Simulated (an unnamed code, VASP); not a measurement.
## WSeS (Janus WSSe monolayer): VASP beside the unnamed code

Aim: how closely do two programs agree when they are given the same cell, functional and k mesh?

Main program and level: unnamed code; plane waves, with VASP 6.6.1 beside it; band structure at PBE with D3(BJ), spin-orbit coupling, single point at PBE with D3(BJ) and band structure at PBE with D3(BJ).

**1. Starting point**

The cell holds 3 atoms: 1 W, 1 S and 1 Se. Cell: a = 3.215 Å, b = 3.215 Å, c = 22.000 Å, α = 90.0°, β = 90.0°, γ = 120.0°. Vacuum lies along c.

**2. The unnamed code: band structure, PBE with D3(BJ), spin-orbit coupling**

The unnamed code runs on its fully relativistic PAW (standard-fr) files.

The same path points are solved in both programs, so levels can be compared one by one.

input.yaml

```yaml
crystal:
  lattice:
    - [3.2152027298, 0.0, 0.0]
    - [-1.6076013649, 2.7844472423, 0.0]
    - [0.0, 0.0, 22.0]
  atoms:
    - { symbol: W, position: [0.3333333333, 0.6666666667, 0.4973215071] }
    - { symbol: S, position: [0.6666666667, 0.3333333333, 0.4272469068] }
    - { symbol: Se, position: [0.6666666667, 0.3333333333, 0.5754315861] }
hamiltonian:
  xc: pbe
  pseudopotentials: { kind: paw_fr }
  dispersion: d3bj
magnetization:
  noncollinear: true
  spin_orbit: true
kpoints:
  mp_grid: { grid: [12, 12, 1] }
  band_path:
    path:
      - [0.0, 0.0, 0.0]
      - [0.03846, 0.0, 0.0]
      - [0.07692, 0.0, 0.0]
      - [0.15385, 0.0, 0.0]
      - [0.19231, 0.0, 0.0]
      - [0.26923, 0.0, 0.0]
      - [0.30769, 0.0, 0.0]
      - [0.34615, 0.0, 0.0]
      - [0.42308, 0.0, 0.0]
      - [0.46154, 0.0, 0.0]
      - [0.5, 0.0, 0.0]
      - [0.48718, 0.02564, 0.0]
      - [0.47436, 0.05128, 0.0]
      - [0.44872, 0.10256, 0.0]
      - [0.4359, 0.12821, 0.0]
      - [0.41026, 0.17949, 0.0]
      - [0.39744, 0.20513, 0.0]
      - [0.37179, 0.25641, 0.0]
      - [0.35897, 0.28205, 0.0]
      - [0.34615, 0.30769, 0.0]
      - [0.33333, 0.33333, 0.0]
      - [0.30769, 0.30769, 0.0]
      - [0.25641, 0.25641, 0.0]
      - [0.23077, 0.23077, 0.0]
      - [0.20513, 0.20513, 0.0]
      - [0.17949, 0.17949, 0.0]
      - [0.15385, 0.15385, 0.0]
      - [0.12821, 0.12821, 0.0]
      - [0.07692, 0.07692, 0.0]
      - [0.05128, 0.05128, 0.0]
      - [0.0, 0.0, 0.0]
    npoints: 1
scf:
  occupations: { method: gaussian, width: 0.03 }
  n_extra_bands: 14
efield:
  axis: 3
  dipole_correction: true
  ramp_width: 0.04
output:
  forces: true
  eigenvalues: true
  write_density: true
  write_potential: true
  elf: true
  volumetric_format: npy
```

The run is started by

```bash
dft run input.yaml --threads 4 --pin off --max-ram 9216MiB --backend cpu --events-out ev --progress --plain --runs-dir out
```

Numbers of over 12 decimals in the logs are rounded to 6 here.

Output:

```text
scf.n_extra_bands = 14 over 36 filled bands (N_el = 36.0): the run solves 50 bands
Engine: dft, aarch64-unknown-linux-gnu
Pseudopotentials: kind: paw_fr
Pseudopotential: W, paw_fr, valence charge 14, recommended cutoff 420 eV (normal), W.paw#standard-fr
Pseudopotential: S, paw_fr, valence charge 6, recommended cutoff 420 eV (normal), S.paw#standard-fr
Pseudopotential: Se, paw_fr, valence charge 16, recommended cutoff 420 eV (normal), Se.paw#standard-fr
Functional definition: PBE
  parameter kappa = 0.804
  parameter beta = 0.066725
  exchange = pbe_x(kappa = kappa, mu = beta*pi^2/3)
  correlation = pbe_c(beta = beta)
non-collinear run that drives no moment, with spin-orbit: no starting moment large enough to seed its density (crystal.atoms[].spin), no starting occupations that ask for one, no magnetisation constraint and no magnetic field, so the semilocal B_xc is pinned to zero
Crystal: 3 atoms, lattice volume = 196.956 Å³
Basis set: ecut = 420 eV, 3925 PW (Γ), exchange–correlation on 48×48×300 points (8 copies of the dense FFT grid, shifted against one another)
Bands: 50, of which v1, the nominal top of the filled ones, is band 36 counted from 1 (35 counted from 0)
Symmetry: 6 space group operations + 6 with time reversal
Space group: P3m1 (ITA 156), of the structure as read, at distance tolerance 5.8e-5 Å
k-points: 19 of 144 (time reversal used)
Projection manifold: j_resolved (fully-relativistic pseudo-atomic orbitals)
Non-local potential: W, projectors of the file, l = 0: 3, l = 1: 4, l = 2: 4, l = 3: 2
Non-local potential: S, projectors of the file, l = 0: 2, l = 1: 4, l = 2: 4
Non-local potential: Se, projectors of the file, l = 0: 2, l = 1: 4, l = 2: 6, l = 3: 2
PAW form: soft (Blöchl's): semilocal exchange-correlation on the pseudo side does not see the compensation charge
PAW one-centre angular grid: W, 590 points (default); XC on 64 Gauss nodes
PAW one-centre angular grid: S, 110 points (default); XC on 64 Gauss nodes
PAW one-centre angular grid: Se, 590 points (default); XC on 96 Gauss nodes
Initial density: superposition of atomic densities (neutral atoms: chi_scale 0, normalization atom)
Initial wavefunctions: pseudopotential atomic-orbital guess
Functional: x = pbe(κ = 0.804, μ = 0.219515), c = pbe(β = 0.066725)
SCF iter   1: F=—  HF=-16784.113643 eV  |F-HF|=—  |Δ(HF+E_count)|=         —  Δρ=2.16e-2  dr2=1.44e0  dr2_m=0.00e0 (ungated)  ethr=3.10e-3  |M|=0.00e0 ∫|m|=0.00e0 μB  |m|>n=0.0e0 m-floor=0.0e0 τ_xc=0.0e0  β_m=0.30  p=0.000 e·Å  D=3.16e-7 V/Å  ΔV_dip=-0.00 eV  dr2_dipole=7.80e-2  V_vac-E_F(+/−)=5.66/5.66 eV  ⟨swp⟩=12.3  Hψ=5896  notcnv=0  defer=16
efield: sawtooth ramp at fractional position 0.9813 (placed from the atoms, in the widest stretch of the axis that holds none; the zero of the levels goes with the place), width 0.0400; the density the first Hamiltonian is built on has a dipole p = 0.000 e·Å; the dipole correction subtracts the counter field D = 3.16e-7 V/Å, which shifts the + side's vacuum level by -0.00 eV against the − side's; the planar-averaged density in the ramp window peaks in size at 8.5e-6 e/Å³
preconditioner: auto → none  [insulator: Δε(μ)=1.527 eV  Ē_g=10.494 eV  σ=0.030 eV  W_gap=1.00  n_scr=14 (ndim 8)  ℏωp=11.2 eV  f_vac=0.682  D(μ)=0.00/eV (n_scr^D=0)  ε∞_Penn≈2.1]
SCF iter   2: F=—  HF=-16783.973720 eV  |F-HF|=—  |Δ(HF+E_count)|=   1.40e-1  Δρ=1.51e-2  dr2=1.83e0  dr2_m=0.00e0 (ungated)  ethr=3.10e-3  |M|=0.00e0 ∫|m|=0.00e0 μB  |m|>n=0.0e0 m-floor=0.0e0 τ_xc=0.0e0  β_m=0.27  p=0.124 e·Å  D=1.14e-1 V/Å  ΔV_dip=-2.50 eV  dr2_dipole=4.13e-1  V_vac-E_F(+/−)=3.55/6.05 eV  ⟨swp⟩=3.0  Hψ=1614  notcnv=0  defer=128
SCF iter   3: F=—  HF=-16783.892802 eV  |F-HF|=—  |Δ(HF+E_count)|=   8.09e-2  Δρ=1.21e-2  dr2=1.19e0  dr2_m=0.00e0 (ungated)  ethr=3.10e-3  |M|=0.00e0 ∫|m|=0.00e0 μB  |m|>n=0.0e0 m-floor=0.0e0 τ_xc=0.0e0  β_m=0.22  p=-0.033 e·Å  D=-3.04e-2 V/Å  ΔV_dip=0.67 eV  dr2_dipole=2.61e-1  V_vac-E_F(+/−)=5.13/4.46 eV  ⟨swp⟩=3.5  Hψ=1350  notcnv=0  defer=128
SCF iter   4: F=—  HF=-16783.763654 eV  |F-HF|=—  |Δ(HF+E_count)|=   1.29e-1  Δρ=6.75e-3  dr2=1.40e-1  dr2_m=0.00e0 (ungated)  ethr=3.10e-3  |M|=0.00e0 ∫|m|=0.00e0 μB  |m|>n=0.0e0 m-floor=0.0e0 τ_xc=0.0e0  β_m=0.42  p=0.015 e·Å  D=1.39e-2 V/Å  ΔV_dip=-0.31 eV  dr2_dipole=2.52e-2  V_vac-E_F(+/−)=4.40/4.71 eV  ⟨swp⟩=2.1  Hψ=1240  notcnv=0  defer=124
SCF iter   5: F=—  HF=-16783.748909 eV  |F-HF|=—  |Δ(HF+E_count)|=   1.47e-2  Δρ=1.33e-3  dr2=3.59e-3  dr2_m=0.00e0 (ungated)  ethr=3.89e-4  |M|=0.00e0 ∫|m|=0.00e0 μB  |m|>n=0.0e0 m-floor=0.0e0 τ_xc=0.0e0  β_m=0.37  p=0.039 e·Å  D=3.61e-2 V/Å  ΔV_dip=-0.79 eV  dr2_dipole=9.25e-5  V_vac-E_F(+/−)=4.05/4.84 eV  ⟨swp⟩=2.4  Hψ=1252  notcnv=0  defer=126
SCF iter   6: F=—  HF=-16783.748419 eV  |F-HF|=—  |Δ(HF+E_count)|=   4.89e-4  Δρ=4.65e-4  dr2=6.69e-4  dr2_m=0.00e0 (ungated)  ethr=9.99e-6  |M|=0.00e0 ∫|m|=0.00e0 μB  |m|>n=0.0e0 m-floor=0.0e0 τ_xc=0.0e0  β_m=0.44  p=0.039 e·Å  D=3.60e-2 V/Å  ΔV_dip=-0.79 eV  dr2_dipole=5.19e-6  V_vac-E_F(+/−)=4.06/4.85 eV  ⟨swp⟩=2.0  Hψ=1322  notcnv=0  defer=126
SCF iter   7: F=—  HF=-16783.748426 eV  |F-HF|=—  |Δ(HF+E_count)|=   6.76e-6  Δρ=3.31e-4  dr2=6.41e-4  dr2_m=0.00e0 (ungated)  ethr=1.86e-6  |M|=0.00e0 ∫|m|=0.00e0 μB  |m|>n=0.0e0 m-floor=0.0e0 τ_xc=0.0e0  β_m=0.36  p=0.037 e·Å  D=3.39e-2 V/Å  ΔV_dip=-0.75 eV  dr2_dipole=3.84e-6  V_vac-E_F(+/−)=4.05/4.79 eV  ⟨swp⟩=2.4  Hψ=1210  notcnv=0  defer=126
SCF iter   8: F=—  HF=-16783.748337 eV  |F-HF|=—  |Δ(HF+E_count)|=   8.87e-5  Δρ=1.12e-4  dr2=1.51e-5  dr2_m=0.00e0 (ungated)  ethr=1.78e-6  |M|=0.00e0 ∫|m|=0.00e0 μB  |m|>n=0.0e0 m-floor=0.0e0 τ_xc=0.0e0  β_m=0.49  p=0.037 e·Å  D=3.42e-2 V/Å  ΔV_dip=-0.75 eV  dr2_dipole=1.87e-7  V_vac-E_F(+/−)=4.06/4.81 eV  ⟨swp⟩=2.0  Hψ=972  notcnv=0  defer=126
SCF iter   9: F=—  HF=-16783.748290 eV  |F-HF|=—  |Δ(HF+E_count)|=   4.78e-5  Δρ=3.06e-5  dr2=1.76e-6  dr2_m=0.00e0 (ungated)  ethr=4.20e-8  |M|=0.00e0 ∫|m|=0.00e0 μB  |m|>n=0.0e0 m-floor=0.0e0 τ_xc=0.0e0  β_m=0.65  p=0.037 e·Å  D=3.39e-2 V/Å  ΔV_dip=-0.75 eV  dr2_dipole=8.60e-8  V_vac-E_F(+/−)=4.06/4.80 eV  ⟨swp⟩=2.5  Hψ=1632  notcnv=0  defer=126
SCF iter  10: F=—  HF=-16783.748290 eV  |F-HF|=—  |Δ(HF+E_count)|=   1.76e-7  Δρ=8.43e-6  dr2=3.72e-7  dr2_m=0.00e0 (ungated)  ethr=4.90e-9  |M|=0.00e0 ∫|m|=0.00e0 μB  |m|>n=0.0e0 m-floor=0.0e0 τ_xc=0.0e0  β_m=0.59  p=0.037 e·Å  D=3.40e-2 V/Å  ΔV_dip=-0.75 eV  dr2_dipole=3.09e-10  V_vac-E_F(+/−)=4.06/4.80 eV  ⟨swp⟩=2.8  Hψ=1641  notcnv=0  defer=126
SCF iter  11: F=-16783.748290 eV  HF=-16783.748290 eV  |F-HF|=6.37e-8  |Δ(HF+E_count)|=   5.59e-8  Δρ=3.05e-6  dr2=6.50e-8  dr2_m=0.00e0 (ungated)  ethr=2.78e-10  |M|=0.00e0 ∫|m|=0.00e0 μB  |m|>n=0.0e0 m-floor=0.0e0 τ_xc=0.0e0  p=0.037 e·Å  D=3.40e-2 V/Å  ΔV_dip=-0.75 eV  dr2_dipole=6.52e-9  V_vac-E_F(+/−)=4.06/4.80 eV  ⟨swp⟩=25.4  Hψ=8778  notcnv=0
SCF 1 converged in 11 iterations: F = -16783.748290 eV  dr2 = 6.50e-8
  greatest PAW one-centre occupation: 1.000 electrons in one spin orbital (limit 2), on the W atom at site 0 (counted from 0), in its partial waves of l = 0
NSCF: frozen V_eff on 31 k-points
efield: sawtooth ramp at fractional position 0.9813 (kept from the solve that this one continues, or follows in the run), width 0.0400; the density the first Hamiltonian is built on has a dipole p = 0.037 e·Å; the dipole correction subtracts the counter field D = 3.40e-2 V/Å, which shifts the + side's vacuum level by -0.75 eV against the − side's; the planar-averaged density in the ramp window peaks in size at 8.4e-6 e/Å³
SCF converged after 11 iterations
Magnetization: |M| = 0.0000 μB,  M = (+0.0000, +0.0000, +0.0000) μB
Absolute magnetization: 0.0000 μB (∫|m|)
  site 0: m = (+0.0000, +0.0000, +0.0000) μB, |m| = 0.0000 μB  (R = 1.00 Å)
  site 1: m = (+0.0000, +0.0000, +0.0000) μB, |m| = 0.0000 μB  (R = 1.00 Å)
  site 2: m = (+0.0000, +0.0000, +0.0000) μB, |m| = 0.0000 μB  (R = 1.04 Å)
Free energy (F): -16783.748290 eV
Harris-Foulkes:  -16783.748290 eV  (|F-HF|=6.37e-8)
Internal energy: -16783.748290 eV  (E = F + TS)
E sigma→0 (E₀):  -16783.748290 eV
Fermi energy:    0.573129 eV
Dipole field:    D = 0.033867 V/Å  (p = 0.036863 e·Å, saw-weighted, corrected)
Work function:   Φ+ = 4.0566 eV   Φ− = 4.8017 eV
Levels:          The Fermi level and band energies are counted from a zero that moves with the ramp; work functions are not
--- Per-component energies (eV) ---
  E_band       = -964.494072
  E_kinetic    = 678.093264
  E_local      = -33557.733488  (includes V_loc(G=0)·N_el)
  E_nonlocal   = -571.025310
  E_hartree    = 16411.383681
  E_xc         = -469.089603
  E_vxc        = -425.835323  (∫ρ·V_xc dr)
  E_paw        = -11095.330232  (= ΣΔE_a)
  E_vpaw       = 89.743134  (= ΣTr[D̂ρ^β])
  E_aug_tail   = -0.000665  (compensation charges beyond the density's cutoff)
  E_efield     = 0.000624  (sawtooth field / dipole correction)
  E_vefield    = -0.508891  (∫n·V_field dr)
  E_ewald      = 11820.929808
  E_disp       = -0.976369  (pairwise vdW)
  E_smearing   = -0.000000  (= −TS)
  E_closure    = 0.000000  (closes the sum)
  Σ components = -16783.748290   (vs F -16783.748290, Δ=0.00e0)
--- Forces (eV/Å), atoms counted from 1 ---
  atom   1  W      0.00000000     0.00000000     0.01138783
  atom   2  S      0.00000000    -0.00000000    -0.05837436
  atom   3  Se     0.00000000     0.00000000     0.04701125
  max |Σ_I F_I| component: 2.47e-5 eV/Å
--- Band table (eV; the first three rows and the last of 19) ---
  k-point 0: bands = [... 32 lower, -1.4595, -1.4595, -0.4989, -0.4989, 2.5228, 2.5228, 2.6152, 2.6152, ... 10 higher]
  k-point 1: bands = [... 32 lower, -1.5676, -1.5251, -0.5655, -0.5181, 2.3229, 2.3468, 2.5006, 2.5188, ... 10 higher]
  k-point 2: bands = [... 32 lower, -1.7825, -1.7322, -0.7856, -0.7447, 1.7432, 1.8568, 2.2943, 2.4066, ... 10 higher]
  k-point 18: bands = [... 32 lower, -2.8135, -2.7430, -0.5915, -0.1594, 1.4045, 1.4421, 2.6829, 2.6990, ... 10 higher]
```

Wall time 31 s (4 threads of Arm Neoverse V1, shared host); peak memory 1.2 GiB.

(Part 1 of 2 ends here.)

[Lines on the potential files, build, host, timing and source positions are cut from VASP's logs without a mark.]

[Logs are printed without paths, hosts, clocks, repeated set-up lines and the standing remarks that a program may print on its own settings, such as how far it seeks lower states.]

[Hosts, paths, dates, database ids (printed as entryN), source tags and the programs' standing remarks are cut or masked in the printed files.]
